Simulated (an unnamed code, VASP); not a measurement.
# Cross-check of AlPH2 (AlP(110) slab, H on both faces) between VASP and the unnamed code

Wanted: the spread between two codes on one cell, functional and k mesh. The cell is taken from a series of runs on this material, whose earlier steps may have relaxed, scaled, displaced or heated it; both programs get it as it stands.

Main program and level: unnamed code; plane waves, with VASP 6.6.1 beside it; PBE.

## 1. Starting point

The cell holds 192 atoms: 48 Al, 48 P and 96 H. Its edges and angles: a = 23.178 Å, b = 21.852 Å, c = 16.512 Å, α = 90.0°, β = 90.0°, γ = 90.0°. It derives from AlP (zinc-blende). As first built, before any earlier steps moved the atoms or strained the cell (in the runner's words): zinc-blende AlP (a = 5.463 A), (110) slab of 2 atomic planes, 6 x 4 surface cells, H on the broken bonds of both faces; displaced by a Gaussian of 0.02 A. Vacuum lies along c.

## 2. The unnamed code: single point, PBE

The unnamed code runs on its default PAW (the set named soft_2) files.

A single point takes one fixed geometry, so differences don't come from the geometry; what else differs is listed under the comparison.

input.yaml

```yaml
crystal:
  lattice:
    - [23.17755, 0.0, 0.0]
    - [0.0, 21.852, 0.0]
    - [0.0, 0.0, 16.51159]
  atoms:
    - { symbol: Al, position: [0.9165, 0.13579, 0.43387] }
    - { symbol: P, position: [0.9999, 0.07272, 0.44693] }
    - { symbol: Al, position: [0.99983, 0.01057, 0.56657] }
    - { symbol: P, position: [0.91653, 0.19762, 0.55386] }
    - { symbol: Al, position: [0.08315, 0.13594, 0.43412] }
    - { symbol: P, position: [0.16655, 0.07284, 0.44678] }
    - { symbol: Al, position: [0.16665, 0.01088, 0.56659] }
    - { symbol: P, position: [0.08321, 0.19774, 0.5541] }
    - { symbol: Al, position: [0.91653, 0.38602, 0.43391] }
    - { symbol: P, position: [0.99976, 0.32273, 0.4469] }
    - { symbol: Al, position: [0.99981, 0.26084, 0.5668] }
    - { symbol: P, position: [0.91656, 0.44782, 0.55385] }
    - { symbol: Al, position: [0.24984, 0.13604, 0.4339] }
    - { symbol: P, position: [0.33322, 0.07286, 0.44657] }
    - { symbol: Al, position: [0.33326, 0.01093, 0.56643] }
    - { symbol: P, position: [0.24986, 0.19784, 0.55385] }
    - { symbol: Al, position: [0.08306, 0.38595, 0.43399] }
    - { symbol: P, position: [0.16637, 0.32271, 0.44667] }
    - { symbol: Al, position: [0.16651, 0.26099, 0.56669] }
    - { symbol: P, position: [0.08325, 0.44782, 0.55388] }
    - { symbol: Al, position: [0.91651, 0.63575, 0.43305] }
    - { symbol: P, position: [0.99986, 0.57267, 0.44653] }
    - { symbol: Al, position: [0.99988, 0.51098, 0.56664] }
    - { symbol: P, position: [0.9166, 0.69774, 0.55284] }
    - { symbol: Al, position: [0.41659, 0.13595, 0.43344] }
    - { symbol: P, position: [0.50002, 0.07295, 0.44662] }
    - { symbol: Al, position: [0.50004, 0.01081, 0.5663] }
    - { symbol: P, position: [0.41654, 0.19769, 0.55347] }
    - { symbol: Al, position: [0.24975, 0.38579, 0.43363] }
    - { symbol: P, position: [0.33311, 0.3226, 0.44649] }
[... 156 atom lines left out ...]
    - { symbol: H, position: [0.66653, 0.80398, 0.64395] }
    - { symbol: H, position: [0.58312, 0.90808, 0.62158] }
    - { symbol: H, position: [0.74976, 0.92921, 0.35562] }
    - { symbol: H, position: [0.83329, 0.78346, 0.37676] }
    - { symbol: H, position: [0.83335, 0.80436, 0.64326] }
    - { symbol: H, position: [0.74983, 0.90801, 0.62204] }
kpoints:
  mp_grid: { grid: [1, 1, 1] }
hamiltonian:
  xc: pbe
scf:
  occupations: { method: fermi_dirac, width: 0.05 }
output:
  forces: true
  populations: true
  dos:
    method: { smearing: { sigma: 0.08 } }
    de: 0.1
    projected: { site_lists: { Al: [Al], H: [H], P: [P] } }
  eigenvalues: true
  write_density: true
  write_potential: true
  volumetric_format: npy
```

Started as:

```sh
$ dft run input.yaml --threads 8 --pin off --max-ram 15872MiB --backend cpu --events-out ev --progress --plain --runs-dir out
```

Numbers of over 12 decimals in the logs are rounded to 6 here.

What it wrote:

```text
Engine: dft, aarch64-unknown-linux-gnu
Pseudopotentials: kind: paw
Pseudopotential: Al, paw, valence charge 3, recommended cutoff 420 eV (normal), Al.paw
Pseudopotential: P, paw, valence charge 5, recommended cutoff 420 eV (normal), P.paw
Pseudopotential: H, paw, valence charge 1, recommended cutoff 420 eV (normal), H.paw
Functional definition: PBE
  parameter kappa = 0.804
  parameter beta = 0.066725
  exchange = pbe_x(kappa = kappa, mu = beta*pi^2/3)
  correlation = pbe_c(beta = beta)
Crystal: 192 atoms, lattice volume = 8362.721 Å³
Basis set: ecut = 420 eV, 163479 PW (Γ), exchange–correlation on 320×300×240 points (8 copies of the dense FFT grid, shifted against one another)
Bands: 432, of which v1, the nominal top of the filled ones, is band 240 counted from 1 (239 counted from 0)
Symmetry: 1 space group operations
Space group: P1 (ITA 1), of the structure as read, at distance tolerance 2.0e-4 Å
k-points: 1
Non-local potential: Al, projectors of the file, l = 0: 2, l = 1: 2, l = 2: 1
Non-local potential: P, projectors of the file, l = 0: 2, l = 1: 2, l = 2: 2
Non-local potential: H, projectors of the file, l = 0: 2, l = 1: 1
PAW form: soft (Blöchl's): semilocal exchange-correlation on the pseudo side does not see the compensation charge
PAW one-centre angular grid: Al, 110 points (default); XC on 64 Gauss nodes
PAW one-centre angular grid: P, 110 points (default); XC on 64 Gauss nodes
PAW one-centre angular grid: H, 110 points (default); XC on 64 Gauss nodes
Initial density: superposition of atomic densities (neutral atoms: chi_scale 0, normalization atom), corrected by the library's trained network
Initial wavefunctions: pseudopotential atomic-orbital guess
Functional: x = pbe(κ = 0.804, μ = 0.219515), c = pbe(β = 0.066725)
SCF iter   1: F=—  HF=-63628.118727 eV  |F-HF|=—  |Δ(HF+E_count)|=         —  Δρ=1.59e-3  dr2=3.65e-1  ethr=1.77e-3  ⟨swp⟩=9.0  Hψ=2730  notcnv=0  defer=62
preconditioner: auto → Resta (q_TF=auto, 1.694 Å⁻¹)  ε∞=1.9  [insulator: Δε(μ)=3.139 eV  Ē_g=9.224 eV  σ=0.050 eV  W_gap=1.00  n_scr=686 (ndim 8)  ℏωp=8.9 eV  f_vac=0.571  D(μ)=0.00/eV (n_scr^D=0)  ε∞_Penn≈1.9  vacuum switching on, ρ_ref=6.2e-3 e/Å³]
SCF iter   2: F=—  HF=-63628.118783 eV  |F-HF|=—  |Δ(HF+E_count)|=   5.64e-5  Δρ=4.81e-4  dr2=1.88e-2  ethr=7.60e-5  ⟨swp⟩=2.0  Hψ=648  notcnv=0  defer=183
SCF iter   3: F=—  HF=-63628.150608 eV  |F-HF|=—  |Δ(HF+E_count)|=   3.18e-2  Δρ=2.26e-4  dr2=3.23e-3  ethr=3.92e-6  ⟨swp⟩=2.0  Hψ=454  notcnv=0  defer=183
SCF iter   4: F=—  HF=-63628.164881 eV  |F-HF|=—  |Δ(HF+E_count)|=   1.43e-2  Δρ=4.31e-5  dr2=1.69e-4  ethr=6.73e-7  ⟨swp⟩=2.0  Hψ=482  notcnv=0  defer=183
SCF iter   5: F=—  HF=-63628.165330 eV  |F-HF|=—  |Δ(HF+E_count)|=   4.50e-4  Δρ=9.76e-6  dr2=2.07e-5  ethr=3.52e-8  ⟨swp⟩=2.0  Hψ=487  notcnv=0  defer=183
SCF iter   6: F=—  HF=-63628.166055 eV  |F-HF|=—  |Δ(HF+E_count)|=   7.25e-4  Δρ=4.36e-6  dr2=5.11e-6  ethr=4.31e-9  ⟨swp⟩=3.0  Hψ=679  notcnv=0  defer=183
SCF iter   7: F=—  HF=-63628.166059 eV  |F-HF|=—  |Δ(HF+E_count)|=   4.02e-6  Δρ=1.58e-6  dr2=4.65e-7  ethr=1.07e-9  ⟨swp⟩=2.0  Hψ=435  notcnv=0  defer=183
SCF iter   8: F=-63628.166060 eV  HF=-63628.166060 eV  |F-HF|=4.34e-8  |Δ(HF+E_count)|=   9.00e-7  Δρ=4.34e-7  dr2=3.58e-8  ethr=2.08e-11  ⟨swp⟩=38.0  Hψ=5518  notcnv=0
SCF 1 converged in 8 iterations: F = -63628.166060 eV  dr2 = 3.58e-8
  greatest PAW one-centre occupation: 0.778 electrons in one spin orbital (limit 2), on the P atom at site 91 (counted from 0), in its partial waves of l = 0
[...]
atom 190  H     -0.00271036    -0.00473092     0.02467223
  atom 191  H     -0.00310807    -0.00205870     0.00929841
  atom 192  H      0.00062235    -0.00821851    -0.01954627
  max |Σ_I F_I| component: 4.58e-4 eV/Å
--- Band table (eV) ---
  k-point 0: bands = [... 236 lower, -3.7157, -3.2864, -3.2855, -3.0936, 0.0633, 0.1925, 0.1935, 0.2281, ... 188 higher]
--- Löwdin populations: 192 sites ---
  site symbol       q [e]
     0     Al      2.5775
     1      P      5.1790
     2     Al      2.5776
     3      P      5.1790
     4     Al      2.5779
     5      P      5.1789
     6     Al      2.5773
     7      P      5.1788
     8     Al      2.5778
     9      P      5.1788
    10     Al      2.5778
    11      P      5.1789
    12     Al      2.5779
    13      P      5.1790
    14     Al      2.5775
    15      P      5.1788
    16     Al      2.5778
    17      P      5.1786
    18     Al      2.5778
    19      P      5.1787
    20     Al      2.5772
    21      P      5.1788
    22     Al      2.5777
    23      P      5.1791
[...]
184      H      1.1799
   185      H      0.9373
   186      H      1.1802
   187      H      0.9374
   188      H      1.1802
   189      H      0.9373
   190      H      1.1804
   191      H      0.9372
  spilling = 0.012598 (of n_electrons = 480.000000)
```

Wall time 87 s (8 threads of Arm Neoverse V2, shared host).

## 3. VASP: single point, PBE

The same cell, functional, mesh and smearing now go to VASP, with its own data sets.

Lines of VASP's logs that name or quote its potential files are left out.

INCAR

```
SYSTEM = AlPH2
PREC = Accurate
ENCUT = 400
EDIFF = 1E-06
NELM = 120
ISMEAR = -1
SIGMA = 0.05
LREAL = Auto
ALGO = Normal
GGA = PE
NBANDS = 374
LORBIT = 11
LWAVE = .FALSE.
LCHARG = .FALSE.
ISIF = 2
LASPH = .TRUE.
GGA_COMPAT = .FALSE.
EFERMI = MIDGAP
```

POSCAR

```
AlPH2
1.0
   23.1775500000      0.0000000000      0.0000000000
    0.0000000000     21.8520000000      0.0000000000
    0.0000000000      0.0000000000     16.5115900000
Al P H
48 48 96
Direct
    0.9165000000      0.1357900000      0.4338700000
    0.9998300000      0.0105700000      0.5665700000
    0.0831500000      0.1359400000      0.4341200000
    0.1666500000      0.0108800000      0.5665900000
    0.9165300000      0.3860200000      0.4339100000
    0.9998100000      0.2608400000      0.5668000000
    0.2498400000      0.1360400000      0.4339000000
    0.3332600000      0.0109300000      0.5664300000
    0.0830600000      0.3859500000      0.4339900000
    0.1665100000      0.2609900000      0.5666900000
    0.9165100000      0.6357500000      0.4330500000
    0.9998800000      0.5109800000      0.5666400000
    0.4165900000      0.1359500000      0.4334400000
    0.5000400000      0.0108100000      0.5663000000
    0.2497500000      0.3857900000      0.4336300000
    0.3332700000      0.2609100000      0.5665900000
    0.0831100000      0.6359800000      0.4336700000
    0.1666000000      0.5110300000      0.5662200000
    0.9166400000      0.8858800000      0.4328700000
    0.9998500000      0.7609500000      0.5661400000
    0.5833900000      0.1361800000      0.4342600000
    0.6665800000      0.0105800000      0.5666500000
    0.4165100000      0.3855800000      0.4330700000
    0.4998100000      0.2609700000      0.5665000000
    0.2498700000      0.6357000000      0.4331600000
    0.3332400000      0.5105200000      0.5665800000
    0.0832800000      0.8859300000      0.4335100000
    0.1666100000      0.7607200000      0.5663600000
    0.7499900000      0.1358800000      0.4336700000
    0.8331500000      0.0105400000      0.5665400000
[... 156 atom lines left out ...]
    0.6665300000      0.8039800000      0.6439500000
    0.5831200000      0.9080800000      0.6215800000
    0.7497600000      0.9292100000      0.3556200000
    0.8332900000      0.7834600000      0.3767600000
    0.8333500000      0.8043600000      0.6432600000
    0.7498300000      0.9080100000      0.6220400000
```

KPOINTS

```
Automatic mesh
0
Gamma
1 1 1
0 0 0
```

PAW data sets: Al, P and H (PBE family, release 64).

Started as:

```sh
$ export OMP_NUM_THREADS=3
$ mpirun -np 1 vasp_gam
```

What it wrote:

```text
[banner, memory and clock lines left out]
running    1 mpi-ranks, on    1 nodes
[...]
Offloading initialized ...    1 GPUs detected
[...]
LDA part: xc-table for (Slater+PW92), standard interpolation
 POSCAR, INCAR and KPOINTS ok, starting setup
[...]
entering main loop
       N       E                     dE             d eps       ncg     rms          rms(c)
DAV:   1     0.291796165237E+04    0.29180E+04   -0.14086E+05   764   0.784E+02
DAV:   2    -0.336807006213E+03   -0.32548E+04   -0.31179E+04  1112   0.167E+02
DAV:   3    -0.813827826404E+03   -0.47702E+03   -0.47361E+03   952   0.691E+01
DAV:   4    -0.835121245075E+03   -0.21293E+02   -0.21217E+02   984   0.167E+01
[...]
DAV:  24    -0.794342593030E+03   -0.55643E-05   -0.14784E-06   728   0.137E-03    0.499E-04
DAV:  25    -0.794342594082E+03   -0.10516E-05   -0.28918E-07   592   0.788E-04    0.483E-04
DAV:  26    -0.794342594299E+03   -0.21717E-06   -0.30165E-08   552   0.234E-04
   1 F= -.79434259E+03 E0= -.79434259E+03  d E =-.147685E-12
```

From OUTCAR (step 3):

```text
  FREE ENERGIE OF THE ION-ELECTRON SYSTEM (eV)
  ---------------------------------------------------
  free  energy   TOTEN  =      -794.3425942993 eV

  energy  without entropy=     -794.3425942993  energy(sigma->0) =     -794.34259430
```

## 4. Comparison

Known differences besides the potentials themselves: the cutoff is 420 eV in the unnamed code and 400 eV in VASP (PREC = Accurate, projectors in real space). Total energies have different zeros and are not compared.

The two programs side by side:

```csv
quantity,unnamed code,VASP,difference
gap on the k mesh (eV),3.157,3.156,+0.001
```

The largest component of a force difference here is 15 meV/Å. A gap on the mesh is an upper bound, since the band edges may lie between its points. Where the cell holds vacuum, a pressure given here is an average over it and none of the material.

## 5. What came out

```json
{
  "difference in gap on the k mesh (single point, PBE)": "8.1e-4 eV",
  "r.m.s. force difference (single point, PBE)": "7.6 meV/Å"
}
```

**Reading.** The r.m.s. force difference is 7.6 meV/Å (single point, PBE), within the 12 meV/Å picked in this series as the mark of a large difference. Such differences can come from data sets, numerical settings and the points named under the comparisons, not from the functional's error against experiment.

[Lines on the potential files, build, host, timing and source positions are cut from VASP's logs without a mark.]

[Logs are printed without paths, hosts, clocks, repeated set-up lines and the standing remarks that a program may print on its own settings, such as how far it seeks lower states.]

[Hosts, paths, dates, database ids (printed as entryN), source tags and the programs' standing remarks are cut or masked in the printed files.]

[VASP runs that did not converge can be left out without a line of their own.]
